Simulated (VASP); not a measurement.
# A VASP study of MnS (Browneite) (r2SCAN): structure first, properties next, part 2 of 6

Aim: relax MnS (Browneite), then compute properties on the relaxed cell. The start is a cell from a database of measured crystal structures.

VASP 6.6.1, plane waves and PAW; the level of theory is named at each step.

So far, gap on the k-mesh (eV): step 2 (magnetic order: ferromagnetic) 0.618; step 3 (magnetic order: antiferromagnetic, q = (0, 0, 1/2)) 1.74.

## (4) Magnetic order: antiferromagnetic, q = (1/2, 1/2, 0)

Level of this step: r2SCAN, spin-polarised from an antiferromagnetic start; plane waves and PAW (Mn_pv, S) (VASP).

Next, a pattern with opposite moments, which needs a doubled cell; q is given in the reciprocal vectors of the primitive cell.

File INCAR:

```
SYSTEM = MnS
PREC = Accurate
ENCUT = 400
EDIFF = 1E-06
NELM = 100
ISMEAR = 0
SIGMA = 0.05
LREAL = .FALSE.
ALGO = Normal
METAGGA = R2SCAN
LASPH = .TRUE.
NBANDS = 27
ISPIN = 2
MAGMOM = 4 -4 0 0
LMAXMIX = 4
LORBIT = 11
LWAVE = .FALSE.
LCHARG = .FALSE.
KPAR = 4
ISIF = 2
```

File POSCAR:

```
MnS
1.0
    0.0000000000      5.6000000000      5.6000000000
    2.8000000000      2.8000000000      5.6000000000
    2.8000000000      2.8000000000      0.0000000000
Mn S
2 2
Direct
    0.0000000000      0.0000000000      0.0000000000
    0.5000000000      0.0000000000      0.0000000000
    0.0000000000      0.2500000000      0.2500000000
    0.5000000000      0.2500000000      0.2500000000
```

File KPOINTS:

```
Automatic mesh
0
Gamma
7 7 7
0 0 0
```

PAW data sets: Mn_pv and S (PBE family, release 64).

On the command line:

```bash
$ mpirun -np 4 vasp_std
```

The program printed:

```text
[... set-up lines as in an earlier step ...]
 entering main loop
       N       E                     dE             d eps       ncg     rms          rms(c)
DAV:   1     0.297681795521E+03    0.29768E+03   -0.19108E+04  4976   0.122E+03
DAV:   2    -0.335413485150E+02   -0.33122E+03   -0.32046E+03  4400   0.367E+02
DAV:   3    -0.585795708224E+02   -0.25038E+02   -0.24760E+02  5079   0.105E+02
DAV:   4    -0.592353643543E+02   -0.65579E+00   -0.65442E+00  5101   0.174E+01
DAV:   5    -0.592475116570E+02   -0.12147E-01   -0.12145E-01  5231   0.269E+00    0.152E+01
DAV:   6    -0.499545467133E+02    0.92930E+01   -0.32923E+01  4999   0.568E+01    0.197E+01
DAV:   7    -0.501717391316E+02   -0.21719E+00   -0.28289E+00  4804   0.164E+01    0.111E+01
DAV:   8    -0.501228684032E+02    0.48871E-01   -0.35886E-01  5339   0.708E+00    0.663E+00
DAV:   9    -0.501326591000E+02   -0.97907E-02   -0.21456E-01  4925   0.411E+00    0.117E+00
DAV:  10    -0.501297220808E+02    0.29370E-02   -0.55457E-02  5020   0.275E+00    0.317E-01
DAV:  11    -0.501313113890E+02   -0.15893E-02   -0.37461E-03  4743   0.459E-01    0.150E-01
DAV:  12    -0.501316941997E+02   -0.38281E-03   -0.64931E-04  4937   0.218E-01    0.110E-01
DAV:  13    -0.501317830843E+02   -0.88885E-04   -0.12873E-04  4716   0.827E-02    0.804E-02
DAV:  14    -0.501318418293E+02   -0.58745E-04   -0.15719E-05  4662   0.326E-02    0.371E-02
DAV:  15    -0.501318634893E+02   -0.21660E-04   -0.10195E-05  4533   0.232E-02    0.854E-03
DAV:  16    -0.501318635829E+02   -0.93579E-07   -0.11309E-06  3526   0.952E-03
   1 F= -.50131864E+02 E0= -.50131864E+02  d E =-.434499E-14  mag=    -0.0000
```

It took 4.5 min on 4 MPI ranks of Intel Xeon Platinum 8488C (Sapphire Rapids), shared host; peak memory 1.5 GiB.

From OUTCAR (step 4):

```text
  LATTYP: Found a simple tetragonal cell.
 ALAT       =     3.9597979746
 C/A-ratio  =     1.4142135624

 Subroutine GETGRP returns: Found  8 space group operations
 (whereof  8 operations were pure point group operations)

The static configuration has the point symmetry D_2d.

 Found     40 irreducible k-points:

   k-points           NKPTS =     40   k-points in BZ     NKDIM =     40   number of bands    NBANDS=     27

   dimension x,y,z NGX =    54 NGY =   48 NGZ =   28
   dimension x,y,z NGXF=   108 NGYF=   96 NGZF=   56

   ENCUT  =  400.0 eV  29.40 Ry    5.42 a.u.  12.91 11.18  6.46*2*pi/ulx,y,z

   NELECT =      38.0000    total number of electrons

 E-fermi :   3.5251

 spin component 1
 k-point     1 :       0.0000    0.0000    0.0000
  band No.  band energies     occupation
    ...
     15       0.8896      1.00000
     16       1.1429      1.00000
     17       2.6394      1.00000
     18       3.1949      1.00000
     19       3.1951      1.00000
     20       5.8234      0.00000
     21       6.3458      0.00000
     22       6.3619      0.00000
     23       6.4815      0.00000
     24       7.6021      0.00000
    ...

 k-point     2 :       0.1429    0.0000    0.0000
  band No.  band energies     occupation
    ...
     15       1.1511      1.00000
     16       1.1576      1.00000
     17       2.5020      1.00000
     18       2.8845      1.00000
     19       3.1569      1.00000
     20       5.9975      0.00000
     21       6.3623      0.00000
     22       6.3733      0.00000
     23       6.8493      0.00000
     24       7.5361      0.00000
    ...

 k-point     3 :       0.2857    0.0000    0.0000
  band No.  band energies     occupation
    ...
     15       1.0682      1.00000
     16       1.4826      1.00000
     17       2.1270      1.00000
     18       2.5550      1.00000
     19       3.0539      1.00000
     20       6.1383      0.00000
     21       6.2470      0.00000
     22       6.4476      0.00000
     23       7.0221      0.00000
     24       7.3808      0.00000
    ...

 k-point     4 :       0.4286    0.0000    0.0000
  band No.  band energies     occupation
    ...
     15       0.9412      1.00000
     16       1.7130      1.00000
     17       1.8806      1.00000
     18       2.3046      1.00000
     19       2.9451      1.00000
     20       6.1902      0.00000
     21       6.2953      0.00000
     22       6.6048      0.00000
     23       6.6064      0.00000
     24       7.1366      0.00000
    ...

  Total       -1.0419751     -1.0419751     -1.3115138      0.0000000      0.0000000      0.0000000
  in kB      -19.0122649    -19.0122649    -23.9303679      0.0000000      0.0000000      0.0000000
  external PRESSURE =     -20.6516326 kB  Pullay stress =       0.0000000 kB

  energy-cutoff  :      400.00
  volume of cell :       87.81
      direct lattice vectors                 reciprocal lattice vectors
     0.000000000  5.600000000  5.600000000    -0.178571429  0.178571429  0.000000000
     2.800000000  2.800000000  5.600000000     0.178571429 -0.178571429  0.178571429
     2.800000000  2.800000000  0.000000000     0.178571429  0.178571429 -0.178571429

 POSITION                                       TOTAL-FORCE (eV/Angst)
 -----------------------------------------------------------------------------------
      0.00000      0.00000      0.00000        -0.000000     -0.000000      0.000000
      0.00000      2.80000      2.80000        -0.000000     -0.000000      0.000000
      1.40000      1.40000      1.40000         0.000000      0.000000      0.000000
      1.40000      4.20000      4.20000         0.000000      0.000000      0.000000
 -----------------------------------------------------------------------------------
    total drift:                                0.001315     -0.000178      0.000967

  FREE ENERGIE OF THE ION-ELECTRON SYSTEM (eV)
  ---------------------------------------------------
  free  energy   TOTEN  =       -50.1318635829 eV

  energy  without entropy=      -50.1318635829  energy(sigma->0) =      -50.13186358

 total charge
# of ion       s       p       d       tot
------------------------------------------
    1        0.267   6.203   4.903  11.373
    2        0.267   6.203   4.903  11.373
    3        1.301   2.479   0.000   3.781
    4        1.301   2.479   0.000   3.781
--------------------------------------------------
tot          3.136  17.365   9.807  30.308

 magnetization (x)
# of ion       s       p       d       tot
------------------------------------------
    1        0.029   0.045   4.242   4.316
    2       -0.029  -0.045  -4.242  -4.316
    3        0.000   0.000   0.000   0.000
    4        0.000   0.000   0.000   0.000
--------------------------------------------------
tot          0.000   0.000   0.000   0.000

[... 6 further parts left out ...]
```

At this level the cell is under a tension of 2.1 GPa, so at these settings it is away from equilibrium.

Numbers from this step:

```
SCF cycles                     : 16
irreducible k-points           : 40
symmetry operations            : 8
free energy (TOTEN)            : -50.1319 eV
Fermi energy                   : 3.525 eV
pressure                       : -2.065 GPa
valence top at k               : 0.4286, 0.4286, 0
conduction bottom at k         : 0, 0.4286, 0.4286
gap on the k-mesh              : 2.269 eV
least direct gap on the k-mesh : 2.628 eV
```

Spin moment in the PAW sphere by atom:

```tsv
atom	spin moment in the PAW sphere (μB)
Mn1	4.32
Mn2	-4.32
S3	0.00
S4	0.00
```

The energy lies -94.6 meV an atom from the first pattern. The run ends antiferromagnetic with a largest moment of 4.32 μB, and the mesh shows a gap of 2.27 eV.

## (5) The orders side by side

This step: collinear orders at r2SCAN; plane waves and PAW (VASP 6.6.1).

This step runs nothing: it gathers the runs above.

Patterns, by row:

```tsv
start	atoms	energy less that of the first (meV/atom)	largest site moment (μB)	end state
ferromagnetic	2	0	4.46	ferromagnetic
antiferromagnetic, q = (0, 0, 1/2)	4	-72.9	4.35	antiferromagnetic
antiferromagnetic, q = (1/2, 1/2, 0)	4	-94.6	4.32	antiferromagnetic
```

The session goes on in the lowest magnetic state found: antiferromagnetic, q = (1/2, 1/2, 0). The next one lies 21.7 meV an atom higher.

## (6) Full relaxation (r2SCAN)

This step: r2SCAN, spin-polarised from an antiferromagnetic start; plane waves and PAW (Mn_pv, S) (VASP 6.6.1).

Properties are meant for the cell that this level of theory prefers, so cell and atoms are relaxed first (ISIF = 3) until forces and stress are small; EDIFFG sets the threshold.

Edit INCAR of step 4 so:

```diff
@@ -13,3 +13,3 @@
 ISPIN = 2
-MAGMOM = 4 -4 0 0
+MAGMOM = 4.32 -4.32 0 0
 LMAXMIX = 4
@@ -19,2 +19,5 @@
 KPAR = 4
-ISIF = 2
+IBRION = 2
+NSW = 60
+ISIF = 3
+EDIFFG = -0.01
```

POSCAR is that of step 4.

File KPOINTS:

```
Automatic mesh
0
Gamma
6 6 6
0 0 0
```

On the command line:

```bash
$ mpirun -np 4 vasp_std
```

The program printed:

```text
[... set-up lines as in an earlier step ...]
 entering main loop
       N       E                     dE             d eps       ncg     rms          rms(c)
DAV:   1     0.296656367525E+03    0.29666E+03   -0.19033E+04  4968   0.122E+03
DAV:   2    -0.333587344335E+02   -0.33002E+03   -0.31955E+03  4392   0.365E+02
DAV:   3    -0.586475568000E+02   -0.25289E+02   -0.25002E+02  5283   0.105E+02
DAV:   4    -0.593027484101E+02   -0.65519E+00   -0.65383E+00  5060   0.172E+01
DAV:   5    -0.593148888841E+02   -0.12140E-01   -0.12138E-01  5257   0.267E+00    0.148E+01
DAV:   6    -0.498213048372E+02    0.94936E+01   -0.29507E+01  5066   0.547E+01    0.187E+01
DAV:   7    -0.501662051525E+02   -0.34490E+00   -0.26510E+00  4788   0.151E+01    0.109E+01
DAV:   8    -0.501227929489E+02    0.43412E-01   -0.30385E-01  5348   0.661E+00    0.651E+00
DAV:   9    -0.501344811378E+02   -0.11688E-01   -0.19075E-01  4847   0.403E+00    0.134E+00
DAV:  10    -0.501298913628E+02    0.45898E-02   -0.51102E-02  4983   0.272E+00    0.294E-01
DAV:  11    -0.501311718402E+02   -0.12805E-02   -0.30039E-03  4812   0.406E-01    0.153E-01
DAV:  12    -0.501315307522E+02   -0.35891E-03   -0.57881E-04  4929   0.212E-01    0.111E-01
DAV:  13    -0.501316496713E+02   -0.11892E-03   -0.10911E-04  4735   0.804E-02    0.800E-02
DAV:  14    -0.501316846101E+02   -0.34939E-04   -0.18238E-05  4662   0.395E-02    0.344E-02
DAV:  15    -0.501317007192E+02   -0.16109E-04   -0.11005E-05  4648   0.276E-02    0.750E-03
DAV:  16    -0.501317023179E+02   -0.15987E-05   -0.95730E-07  3548   0.825E-03    0.224E-03
DAV:  17    -0.501316978880E+02    0.44298E-05   -0.14776E-07  2427   0.360E-03    0.141E-03
DAV:  18    -0.501316960024E+02    0.18856E-05   -0.79578E-08  2364   0.191E-03    0.577E-04
DAV:  19    -0.501316965072E+02   -0.50484E-06   -0.10811E-08  2304   0.801E-04
   1 F= -.50131697E+02 E0= -.50131697E+02  d E =-.501317E+02  mag=    -0.0000
 curvature:   0.00 expect dE= 0.000E+00 dE for cont linesearch  0.000E+00
 trial: gam= 0.00000 g(F)=  0.185E-39 g(S)=  0.466E-01 ort = 0.000E+00 (trialstep = 0.100E+01)
 search vector abs. value=  0.466E-01
 bond charge predicted
       N       E                     dE             d eps       ncg     rms          rms(c)
DAV:   1    -0.510119383486E+02   -0.88024E+00   -0.15013E+01  4760   0.473E+01    0.933E+00
DAV:   2    -0.501117272698E+02    0.90021E+00   -0.30818E+00  4746   0.227E+01    0.779E+00
DAV:   3    -0.501781964350E+02   -0.66469E-01   -0.19233E-01  4542   0.316E+00    0.172E+00
DAV:   4    -0.501591762719E+02    0.19020E-01   -0.58027E-02  5116   0.179E+00    0.106E+00
DAV:   5    -0.501547081215E+02    0.44682E-02   -0.13247E-02  4619   0.834E-01    0.684E-01
DAV:   6    -0.501532145545E+02    0.14936E-02   -0.23213E-03  5024   0.450E-01    0.236E-01
DAV:   7    -0.501533552520E+02   -0.14070E-03   -0.12985E-03  4542   0.383E-01    0.107E-01
DAV:   8    -0.501533582421E+02   -0.29901E-05   -0.12576E-04  4726   0.897E-02    0.426E-02
DAV:   9    -0.501533396416E+02    0.18601E-04   -0.14465E-05  4860   0.277E-02    0.221E-02
DAV:  10    -0.501533433134E+02   -0.36718E-05   -0.26965E-06  3877   0.159E-02    0.299E-03
DAV:  11    -0.501533406497E+02    0.26636E-05   -0.36775E-07  2340   0.453E-03    0.105E-03
DAV:  12    -0.501533405420E+02    0.10774E-06   -0.57754E-08  2259   0.201E-03
   2 F= -.50153341E+02 E0= -.50153341E+02  d E =-.216440E-01  mag=     0.0000
[...]
3 F= -.50153629E+02 E0= -.50153629E+02  d E =-.219326E-01  mag=    -0.0000
[...]
4 F= -.50153611E+02 E0= -.50153611E+02  d E =-.219147E-01  mag=    -0.0000
[...]
5 F= -.50154046E+02 E0= -.50154046E+02  d E =-.435089E-03  mag=     0.0000
[...]
6 F= -.50154890E+02 E0= -.50154890E+02  d E =-.127885E-02  mag=     0.0000
[...]
7 F= -.50154463E+02 E0= -.50154463E+02  d E =-.851945E-03  mag=    -0.0000
 curvature:  12.44 expect dE= 0.284E-02 dE for cont linesearch  0.274E-02
 ZBRENT: bracketing found
 ZBRENT: interpolating
 opt :   5.7468  next Energy=   -50.155032 (dE=-0.142E-02)
 bond charge predicted
       N       E                     dE             d eps       ncg     rms          rms(c)
DAV:   1    -0.501688321422E+02   -0.14369E-01   -0.88244E-01  4416   0.691E+00    0.104E+00
DAV:   2    -0.501582419515E+02    0.10590E-01   -0.22846E-02  5104   0.129E+00    0.616E-01
DAV:   3    -0.501553075942E+02    0.29344E-02   -0.43141E-03  5664   0.650E-01    0.336E-01
DAV:   4    -0.501550109565E+02    0.29664E-03   -0.10590E-03  5220   0.230E-01    0.116E-01
DAV:   5    -0.501549971152E+02    0.13841E-04   -0.56091E-05  4684   0.593E-02    0.769E-02
DAV:   6    -0.501550288363E+02   -0.31721E-04   -0.14642E-05  5346   0.252E-02    0.237E-02
DAV:   7    -0.501550173797E+02    0.11457E-04   -0.21979E-06  4310   0.114E-02    0.481E-03
DAV:   8    -0.501550160458E+02    0.13339E-05   -0.30530E-07  2286   0.489E-03    0.139E-03
DAV:   9    -0.501550155317E+02    0.51419E-06   -0.84631E-08  2226   0.206E-03
   8 F= -.50155016E+02 E0= -.50155016E+02  d E =-.140431E-02  mag=    -0.0000
 curvature:  -0.64 expect dE=-0.298E-06 dE for cont linesearch -0.208E-08
 trial: gam= 0.00142 g(F)=  0.803E-41 g(S)=  0.463E-06 ort = 0.127E-05 (trialstep = 0.193E+01)
 search vector abs. value=  0.468E-06
 reached required accuracy - stopping structural energy minimisation
```

The job ended after 17 min (4 MPI ranks; peak memory 1.6 GiB; 69 min of CPU time).

From OUTCAR (step 6):

```text
   NELECT =      38.0000    total number of electrons

 E-fermi :   3.9339

 spin component 1
 k-point     1 :       0.0000    0.0000    0.0000
  band No.  band energies     occupation
    ...
     15       1.2164      1.00000
     16       1.5044      1.00000
     17       2.9656      1.00000
     18       3.5417      1.00000
     19       3.5418      1.00000
     20       6.1598      0.00000
     21       6.6246      0.00000
     22       6.7562      0.00000
     23       6.8280      0.00000
     24       7.9739      0.00000
    ...

 k-point     2 :       0.1667    0.0000    0.0000
  band No.  band energies     occupation
    ...
     15       1.4911      1.00000
     16       1.4913      1.00000
     17       2.7702      1.00000
     18       3.1818      1.00000
     19       3.4796      1.00000
     20       6.3279      0.00000
     21       6.6506      0.00000
     22       6.6932      0.00000
     23       7.3932      0.00000
     24       7.8869      0.00000
    ...

  Total       -0.0033254     -0.0033254     -0.0040371      0.0000000      0.0000000     -0.0000000
  in kB       -0.0628755     -0.0628755     -0.0763312      0.0000000      0.0000000     -0.0000000
  external PRESSURE =      -0.0673607 kB  Pullay stress =       0.0000000 kB

 POSITION                                       TOTAL-FORCE (eV/Angst)
 -----------------------------------------------------------------------------------
      0.00000      0.00000      0.00000         0.000000      0.000000     -0.000000
      0.00000      2.78565      2.73001         0.000000      0.000000      0.000000
      1.39283      1.39283      1.36501        -0.000000     -0.000000      0.000000
      1.39283      4.17848      4.09502        -0.000000     -0.000000      0.000000
 -----------------------------------------------------------------------------------
    total drift:                                0.000454     -0.000358      0.000279

  FREE ENERGIE OF THE ION-ELECTRON SYSTEM (eV)
  ---------------------------------------------------
  free  energy   TOTEN  =       -50.1550155317 eV

  energy  without entropy=      -50.1550155317  energy(sigma->0) =      -50.15501553

 reached required accuracy - stopping structural energy minimisation

 magnetization (x)
# of ion       s       p       d       tot
------------------------------------------
    1        0.028   0.047   4.202   4.277
    2       -0.028  -0.047  -4.202  -4.277
    3        0.000   0.000   0.000   0.000
    4        0.000   0.000   0.000   0.000
--------------------------------------------------
tot          0.000   0.000   0.000   0.000

[... 6 parts as in an earlier step ...]

[... 11 further parts left out ...]
```

CONTCAR:

```
MnS
   1.00000000000000
     0.0000000000000000    5.5713088018920480    5.4600291948990822
     2.7856544009460240    2.7856544009460240    5.4600291948990822
     2.7856544009460240    2.7856544009460240    0.0000000000000000
  Mn              S
     2     2
Direct
     0.0000000000000000    0.0000000000000000    0.0000000000000000
     0.5000000000000000    0.0000000000000000    0.0000000000000000
     0.0000000000000000    0.2500000000000000    0.2500000000000000
     0.5000000000000000    0.2500000000000000    0.2500000000000000
```

The magnetic order is the lowest of the few collinear ones that converged above; longer or canted patterns were not tried. The cell is doubled for it, so bands and modes from the zone boundary of the chemical cell fold onto Γ and the labels are those of the larger cell. The run keeps the 8 symmetry operations of its start, so it cannot find a distortion of lower symmetry.

Step by step:

```tsv
step	energy less that of the first step (eV)	largest force (eV/Å)	pressure (GPa)	volume (Å³)
1	0.0000	0.0000	-2.06	87.81
2	-0.0216	0.0000	0.35	84.27
3	-0.0219	0.0000	0.07	84.66
4	-0.0219	0.0000	0.02	84.73
5	-0.0223	0.0000	0.02	84.73
6	-0.0232	0.0000	0.01	84.74
7	-0.0228	0.0000	-0.03	84.74
8	-0.0233	0.0000	-0.01	84.74
```

```tsv
cell as run	before	after	change
a (Å)	7.920	7.801	-1.5 %
b (Å)	6.859	6.733	-1.8 %
c (Å)	3.960	3.940	-0.5 %
α (°)	54.74	54.19	-1.0 %
β (°)	60.00	59.67	-0.6 %
γ (°)	30.00	30.33	+1.1 %
volume (Å³/atom)	21.95	21.18	-3.5 %
```

Final coordinates:

```xyz
4
Lattice="0.0000 5.5713 5.4600 2.7857 2.7857 5.4600 2.7857 2.7857 0.0000" Properties=species:S:1:pos:R:3 pbc="T T T"
Mn    0.0000    0.0000    0.0000
Mn    0.0000    2.7857    2.7300
S     1.3928    1.3928    1.3650
S     1.3928    4.1785    4.0950
```

This step gave:

* free energy (TOTEN): -50.1550 eV
* Fermi energy: 3.934 eV
* pressure: -0.006736 GPa
* valence top at k: 0.5, 0.5, 0
* conduction bottom at k: 0, 0.5, 0.5
* SCF cycles over all ionic steps: 84
* gap on the k-mesh: 2.119 eV
* least direct gap on the k-mesh: 2.618 eV

Spin moment in the PAW sphere by atom:

```tsv
atom	spin moment in the PAW sphere (μB)
Mn1	4.28
Mn2	-4.28
S3	0.00
S4	0.00
```

It ends with forces that vanish by symmetry and a pressure of -0.01 GPa.

(Part 2 of 6 ends here.)

[Lines on the potential files, build, host, timing and source positions are cut from VASP's logs without a mark.]

[Logs are printed without paths, hosts, clocks, repeated set-up lines and the standing remarks that a program may print on its own settings, such as how far it seeks lower states.]

[Hosts, paths, dates, database ids (printed as entryN), source tags and the programs' standing remarks are cut or masked in the printed files.]

[A measured line is paired with the nearest computed mode of its activity, which favours agreement.]

[In band tables of VASP the shares of atoms and orbitals are scaled to a sum of 1 inside the atoms' spheres.]
